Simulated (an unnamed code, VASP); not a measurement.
Two plane-wave programs on Ca3CuCl8 (a cell with a defect)

The input INCAR:

```
SYSTEM = Ca3CuCl8
PREC = Accurate
ENCUT = 520
EDIFF = 1E-6
ISMEAR = 0
SIGMA = 0.02
LREAL = .False.
LASPH = .True.
NELM = 150
ALGO = Normal
ISIF = 2
LWAVE = .False.
LCHARG = .False.
ISPIN = 2
MAGMOM = 0 0 0 1 0 0 0 0 0 0 0 0
LORBIT = 11
LMAXMIX = 4
GGA = PE
NBANDS = 64
```

The input KPOINTS:

```
regular mesh
0
Gamma
  3 3 2
  0 0 0
```

File POSCAR:

```
Ca3CuCl8
1.0
    6.2400000000      0.0000000000      0.0000000000
    0.0000000000      6.4300000000      0.0000000000
    0.0000000000      0.0000000000      8.4000000000
Ca Cu Cl
3 1 8
Direct
    0.0000000000      0.0000000000      0.0000000000
    0.0000000000      0.0000000000      0.5000000000
    0.5000000000      0.5000000000      0.7500000000
    0.5000000000      0.5000000000      0.2500000000
    0.2750000000      0.3250000000      0.0000000000
    0.2750000000      0.3250000000      0.5000000000
    0.7250000000      0.6750000000      0.0000000000
    0.7250000000      0.6750000000      0.5000000000
    0.7750000000      0.1750000000      0.2500000000
    0.7750000000      0.1750000000      0.7500000000
    0.2250000000      0.8250000000      0.2500000000
    0.2250000000      0.8250000000      0.7500000000
```

Input for the unnamed code:

```yaml
crystal:
  lattice:
    - [6.24, 0.0, 0.0]
    - [0.0, 6.43, 0.0]
    - [0.0, 0.0, 8.4]
  atoms:
    - { symbol: Ca, position: [0.0, 0.0, 0.0] }
    - { symbol: Ca, position: [0.0, 0.0, 0.5] }
    - { symbol: Cu, position: [0.5, 0.5, 0.25], spin: 1.0 }
    - { symbol: Ca, position: [0.5, 0.5, 0.75] }
    - { symbol: Cl, position: [0.275, 0.325, 0.0] }
    - { symbol: Cl, position: [0.275, 0.325, 0.5] }
    - { symbol: Cl, position: [0.725, 0.675, 0.0] }
    - { symbol: Cl, position: [0.725, 0.675, 0.5] }
    - { symbol: Cl, position: [0.775, 0.175, 0.25] }
    - { symbol: Cl, position: [0.775, 0.175, 0.75] }
    - { symbol: Cl, position: [0.225, 0.825, 0.25] }
    - { symbol: Cl, position: [0.225, 0.825, 0.75] }
magnetization:
  spin_polarized: true
hamiltonian:
  xc: pbe
  pseudopotentials: { kind: paw }
basis:
  ecutwfc: 420
kpoints:
  mp_grid: { grid: [3, 3, 2] }
scf:
  occupations: { method: gaussian, width: 0.02 }
  lower_state_search: "off"
output:
  forces: true
  stress: true
  write_density: true
  write_potential: true
  elf: true
  volumetric_format: npy
```

Alike in both runs: task single point; functional PBE; k mesh 3 × 3 × 2; occupations gaussian, width 0.02 eV; collinear spin.

|  | VASP | unnamed code |
| --- | --- | --- |
| version | VASP 6.6.1 | unnamed code |
| potentials or method | VASP PAW PBE potentials, release 64 (Ca_sv, Cu, Cl) | PAW, plane waves, scalar-relativistic |
| plane-wave cutoff (eV) | 520 | 420 |
| valence electrons in the cell | 97 | 105 |

The unnamed code gave:

| Property | Result |
| --- | --- |
| pressure (GPa) | -1.3 |
| largest component of the traceless stress (GPa) | 0.63 |
| rms of the force components (eV/Å) | 0.301 |
| net moment per atom (μB) | 0.08 |
| size of the moment on the site where the two differ most (μB) | 0.50 |

Q: What did VASP give for the same quantities?

A: Pressure (GPa): -1.3; largest component of the traceless stress (GPa): 0.62; rms of the force components (eV/Å): 0.303; net moment per atom (μB): 0.08; size of the moment on the site where the two differ most (μB): 0.49.

Site moments also hang on the region over which each program counts them. The two sets of potentials don't hold the same shells in valence.

Caveats: the k mesh is coarse (spacing up to 0.37 Å⁻¹), so the values aren't converged; semilocal functionals often make such compounds metallic where correlation or magnetic order opens a gap, which also shifts bond lengths. With open d or f shells a metallic result of PBE can be an artefact of self-interaction; +U or a hybrid may open a gap.

Run times:

- unnamed code: 18 s of wall time on 4 threads of an Arm Neoverse V2, started by `dft run input.yaml --threads 4 --pin off --max-ram 9216MiB --backend cpu --events-out ev --progress --plain --runs-dir out`.

Each time is that of a single run on a shared host, so it is rough. A time includes anything else that the run computed. The unnamed code was a development build.
